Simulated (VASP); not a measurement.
All values below come from PBE GGA, VASP's PBE PAW potentials (set 64) (plane waves; VASP).

Input for VASP

POSCAR:
```
HfS2
1
    3.6428283537     0.0000000000    -0.0000000000
   -1.8214141768     3.1547816781    -0.0000000000
    0.0000000000    -0.0000000000     6.3408910181
Hf S
1 2
Direct
  0.0000000000   0.0000000000   0.0000000000
  0.3333330000   0.6666670000   0.2278088313
  0.6666670000   0.3333330000   0.7721911687
```

### INCAR
```
# general
SYSTEM  = HfS2
PREC    = Accurate
ENCUT   = 480
LREAL   = .FALSE.
LASPH   = .TRUE.   # aspherical one-centre terms

# electronic loop
EDIFF   = 1E-6   # SCF stop (eV)
NELM    = 100   # most electronic steps
ALGO    = Normal
LMAXMIX = 6   # l cut-off of mixed one-centre charges

# smearing
ISMEAR  = 0
SIGMA   = 0.05

# functional
GGA     = PE

# ions
IBRION  = 2
NSW     = 60   # most ionic steps
ISIF    = 3   # ions, shape and volume
EDIFFG  = -0.02

# output
LWAVE   = .FALSE.
LCHARG  = .FALSE.
```

File KPOINTS:
```
Automatic mesh
0
Gamma
6 6 3
0 0 0
```

POTCAR, in this order: Hf_pv S (PBE.64 set). Program: vasp_std.

Output of the run:

### OUTCAR
```
 ion  position               nearest neighbor table
   1  0.000  0.000  0.000-   2 2.55   3 2.55   2 2.55   3 2.55   3 2.55   2 2.55
   2  0.333  0.667  0.228-   1 2.55   1 2.55   1 2.55
   3  0.667  0.333  0.772-   1 2.55   1 2.55   1 2.55
  LATTYP: Found a hexagonal cell.
 ALAT       =     3.6428283537
 C/A-ratio  =     1.7406505063
 Subroutine PRICEL returns:
 Original cell was already a primitive cell.
 Subroutine GETGRP returns: Found 12 space group operations
The static configuration has the point symmetry D_3d.
The dynamic configuration has the point symmetry D_3d.
 Subroutine INISYM returns: Found 12 space group operations
 Subroutine IBZKPT returns following result:
 Found     17 irreducible k-points:

 Following reciprocal coordinates:
            Coordinates               Weight
  0.000000  0.000000  0.000000      1.000000
  0.166667  0.000000  0.000000      6.000000
  0.333333 -0.000000  0.000000      6.000000
  0.500000  0.000000  0.000000      3.000000
  0.166667  0.166667  0.000000      6.000000
  0.333333  0.166667  0.000000     12.000000
  0.333333  0.333333  0.000000      2.000000
...
```

**OSZICAR**
```
...
DAV:   5    -0.229184119715E+02    0.54745E-04   -0.14436E-04   636   0.718E-02    0.339E-02
DAV:   6    -0.229184131712E+02   -0.11997E-05   -0.15921E-05   678   0.283E-02    0.178E-02
DAV:   7    -0.229184133266E+02   -0.15536E-06   -0.20395E-06   457   0.859E-03
   8 F= -.22918413E+02 E0= -.22918413E+02  d E =-.895862E-03
       N       E                     dE             d eps       ncg     rms          rms(c)
DAV:   1    -0.229327796491E+02   -0.14366E-01   -0.12000E+00   510   0.693E+00    0.919E-01
DAV:   2    -0.229225729048E+02    0.10207E-01   -0.60759E-02   531   0.176E+00    0.704E-01
DAV:   3    -0.229202592639E+02    0.23136E-02   -0.49027E-03   653   0.424E-01    0.342E-01
DAV:   4    -0.229192213155E+02    0.10379E-02   -0.15682E-03   629   0.219E-01    0.144E-01
DAV:   5    -0.229189917800E+02    0.22954E-03   -0.61644E-04   636   0.147E-01    0.650E-02
DAV:   6    -0.229190021471E+02   -0.10367E-04   -0.67527E-05   664   0.587E-02    0.371E-02
DAV:   7    -0.229190031169E+02   -0.96982E-06   -0.97380E-06   671   0.180E-02
   9 F= -.22919003E+02 E0= -.22919003E+02  d E =-.148565E-02
       N       E                     dE             d eps       ncg     rms          rms(c)
DAV:   1    -0.229204507066E+02   -0.14486E-02   -0.62521E-02   517   0.164E+00    0.333E-01
DAV:   2    -0.229195956377E+02    0.85507E-03   -0.30424E-03   538   0.418E-01    0.140E-01
DAV:   3    -0.229193473052E+02    0.24833E-03   -0.41409E-04   639   0.126E-01    0.680E-02
DAV:   4    -0.229192648592E+02    0.82446E-04   -0.18992E-04   629   0.852E-02    0.425E-02
DAV:   5    -0.229192600533E+02    0.48059E-05   -0.10913E-05   786   0.229E-02    0.364E-02
DAV:   6    -0.229192581826E+02    0.18707E-05   -0.38222E-06   538   0.133E-02    0.291E-03
DAV:   7    -0.229192582227E+02   -0.40144E-07   -0.23631E-07   325   0.356E-03
  10 F= -.22919258E+02 E0= -.22919258E+02  d E =-.255106E-03
       N       E                     dE             d eps       ncg     rms          rms(c)
DAV:   1    -0.229208437546E+02   -0.15856E-02   -0.74833E-02   517   0.180E+00    0.355E-01
DAV:   2    -0.229198113710E+02    0.10324E-02   -0.36518E-03   545   0.458E-01    0.158E-01
DAV:   3    -0.229195147311E+02    0.29664E-03   -0.48796E-04   639   0.138E-01    0.759E-02
DAV:   4    -0.229194122727E+02    0.10246E-03   -0.23064E-04   636   0.937E-02    0.453E-02
DAV:   5    -0.229194059937E+02    0.62790E-05   -0.13691E-05   816   0.255E-02    0.394E-02
DAV:   6    -0.229194037009E+02    0.22929E-05   -0.43351E-06   538   0.140E-02    0.320E-03
DAV:   7    -0.229194037241E+02   -0.23267E-07   -0.27963E-07   290   0.385E-03
  11 F= -.22919404E+02 E0= -.22919404E+02  d E =-.400607E-03
       N       E                     dE             d eps       ncg     rms          rms(c)
DAV:   1    -0.229249823304E+02   -0.55786E-02   -0.29741E-01   517   0.358E+00    0.709E-01
DAV:   2    -0.229209075365E+02    0.40748E-02   -0.14430E-02   545   0.911E-01    0.315E-01
DAV:   3    -0.229197275408E+02    0.11800E-02   -0.19054E-03   632   0.271E-01    0.152E-01
DAV:   4    -0.229193125669E+02    0.41497E-03   -0.93723E-04   636   0.188E-01    0.882E-02
DAV:   5    -0.229192911925E+02    0.21374E-04   -0.57047E-05   824   0.521E-02    0.780E-02
DAV:   6    -0.229192873575E+02    0.38350E-05   -0.16630E-05   552   0.275E-02    0.653E-03
DAV:   7    -0.229192875758E+02   -0.21833E-06   -0.11525E-06   395   0.766E-03
  12 F= -.22919288E+02 E0= -.22919288E+02  d E =-.284459E-03
       N       E                     dE             d eps       ncg     rms          rms(c)
DAV:   1    -0.229222155626E+02   -0.29282E-02   -0.14534E-01   517   0.250E+00    0.492E-01
DAV:   2    -0.229201952599E+02    0.20203E-02   -0.71514E-03   531   0.638E-01    0.215E-01
DAV:   3    -0.229196154520E+02    0.57981E-03   -0.98974E-04   639   0.195E-01    0.101E-01
DAV:   4    -0.229194291764E+02    0.18628E-03   -0.42420E-04   636   0.127E-01    0.662E-02
DAV:   5    -0.229194227943E+02    0.63821E-05   -0.24858E-05   808   0.344E-02    0.560E-02
DAV:   6    -0.229194264176E+02   -0.36233E-05   -0.89369E-06   552   0.199E-02    0.459E-03
DAV:   7    -0.229194266106E+02   -0.19298E-06   -0.53103E-07   311   0.536E-03
  13 F= -.22919427E+02 E0= -.22919427E+02  d E =-.423494E-03
       N       E                     dE             d eps       ncg     rms          rms(c)
DAV:   1    -0.229196492567E+02   -0.22284E-03   -0.14108E-02   510   0.725E-01    0.118E-01
DAV:   2    -0.229195492962E+02    0.99961E-04   -0.70132E-04   531   0.195E-01    0.718E-02
DAV:   3    -0.229195160547E+02    0.33242E-04   -0.45748E-05   622   0.460E-02    0.382E-02
DAV:   4    -0.229194983857E+02    0.17669E-04   -0.38779E-05   622   0.382E-02    0.136E-02
DAV:   5    -0.229194967682E+02    0.16175E-05   -0.28318E-06   613   0.124E-02    0.113E-02
DAV:   6    -0.229194959977E+02    0.77049E-06   -0.75729E-07   276   0.662E-03
  14 F= -.22919496E+02 E0= -.22919496E+02  d E =-.693871E-04
       N       E                     dE             d eps       ncg     rms          rms(c)
DAV:   1    -0.229210332201E+02   -0.15365E-02   -0.12618E-01   510   0.217E+00    0.348E-01
DAV:   2    -0.229201355165E+02    0.89770E-03   -0.62378E-03   510   0.584E-01    0.219E-01
DAV:   3    -0.229198402306E+02    0.29529E-03   -0.39867E-04   622   0.136E-01    0.120E-01
DAV:   4    -0.229196794050E+02    0.16083E-03   -0.36162E-04   622   0.116E-01    0.398E-02
DAV:   5    -0.229196699287E+02    0.94763E-05   -0.28424E-05   760   0.378E-02    0.354E-02
DAV:   6    -0.229196677236E+02    0.22051E-05   -0.52481E-06   573   0.155E-02    0.925E-03
DAV:   7    -0.229196673971E+02    0.32648E-06   -0.56500E-07   304   0.548E-03
  15 F= -.22919667E+02 E0= -.22919667E+02  d E =-.240787E-03
       N       E                     dE             d eps       ncg     rms          rms(c)
DAV:   1    -0.229252381099E+02   -0.55704E-02   -0.50253E-01   510   0.433E+00    0.703E-01
DAV:   2    -0.229217226902E+02    0.35154E-02   -0.24779E-02   510   0.116E+00    0.442E-01
DAV:   3    -0.229205491700E+02    0.11735E-02   -0.15396E-03   622   0.269E-01    0.246E-01
DAV:   4    -0.229198912663E+02    0.65790E-03   -0.14765E-03   608   0.235E-01    0.781E-02
DAV:   5    -0.229198572439E+02    0.34022E-04   -0.11915E-04   760   0.772E-02    0.703E-02
DAV:   6    -0.229198532107E+02    0.40332E-05   -0.21393E-05   595   0.313E-02    0.199E-02
DAV:   7    -0.229198527054E+02    0.50526E-06   -0.26013E-06   489   0.113E-02
  16 F= -.22919853E+02 E0= -.22919853E+02  d E =-.426095E-03
       N       E                     dE             d eps       ncg     rms          rms(c)
DAV:   1    -0.229201318554E+02   -0.27864E-03   -0.78727E-02   510   0.163E+00    0.340E-01
DAV:   2    -0.229200226604E+02    0.10919E-03   -0.39650E-03   517   0.420E-01    0.202E-01
DAV:   3    -0.229199608057E+02    0.61855E-04   -0.23969E-04   643   0.969E-02    0.702E-02
DAV:   4    -0.229199475517E+02    0.13254E-04   -0.45663E-05   636   0.385E-02    0.319E-02
DAV:   5    -0.229199454280E+02    0.21237E-05   -0.10092E-05   643   0.188E-02    0.961E-03
DAV:   6    -0.229199454376E+02   -0.95806E-08   -0.14630E-06   381   0.869E-03
  17 F= -.22919945E+02 E0= -.22919945E+02  d E =-.927322E-04
       N       E                     dE             d eps       ncg     rms          rms(c)
DAV:   1    -0.229199741360E+02   -0.28708E-04   -0.57745E-03   510   0.441E-01    0.937E-02
DAV:   2    -0.229199652919E+02    0.88441E-05   -0.29010E-04   531   0.113E-01    0.559E-02
DAV:   3    -0.229199601949E+02    0.50970E-05   -0.18331E-05   643   0.266E-02    0.186E-02
DAV:   4    -0.229199589153E+02    0.12795E-05   -0.31958E-06   552   0.102E-02    0.850E-03
DAV:   5    -0.229199585924E+02    0.32294E-06   -0.69419E-07   311   0.517E-03
  18 F= -.22919959E+02 E0= -.22919959E+02  d E =-.105887E-03
```

OUTCAR:
```
------------------------ aborting loop because EDIFF is reached ----------------------------------------
  FORCE on cell =-STRESS in cart. coord.  units (eV):
  Direction    XX          YY          ZZ          XY          YZ          ZX
  --------------------------------------------------------------------------------------
  Total        0.0014267      0.0014267      0.0356184      0.0000000     -0.0000000      0.0000000
  in kB        0.0299472      0.0299472      0.7476770      0.0000000     -0.0000000      0.0000000
  external PRESSURE =       0.2691905 kB  Pullay stress =       0.0000000 kB
  volume of cell :       76.33
      direct lattice vectors                 reciprocal lattice vectors
     3.647735247  0.000000000  0.000000000     0.274142703  0.158276374 -0.000000000
    -1.823867623  3.159031171 -0.000000000    -0.000000000  0.316552749 -0.000000000
     0.000000000  0.000000000  6.623603801    -0.000000000  0.000000000  0.150975214
  FREE ENERGIE OF THE ION-ELECTRON SYSTEM (eV)
  ---------------------------------------------------
  free  energy   TOTEN  =       -22.9199585924 eV

  energy  without entropy=      -22.9199585924  energy(sigma->0) =      -22.91995859

 reached required accuracy - stopping structural energy minimisation
```
(Selected blocks of OUTCAR.)

### CONTCAR
```
HfS2
   1.00000000000000
     3.6477352467935078    0.0000000000000708    0.0000000000000001
    -1.8238676233466249    3.1590311713436949   -0.0000000000000002
     0.0000000000000000    0.0000000000000001    6.6236038013741227
  Hf              S
     1     2
Direct
     0.0000000000000000    0.0000000000000000    0.0000000000000000
     0.3333330000000032    0.6666669999999968    0.2175839573460411
     0.6666669999999968    0.3333330000000032    0.7824160426539593
```

Energy and stress use the plane-wave basis of the starting cell. Without a dispersion term in the relaxation, distances and binding between the weakly bound layers, chains or molecules are unreliable, and so is what depends on them.

The compound is HfS2 in the 1T layered structure. This run relaxes it. Symmetry was kept, so distortions that lower it aren't found. The start is the result of an earlier pass.
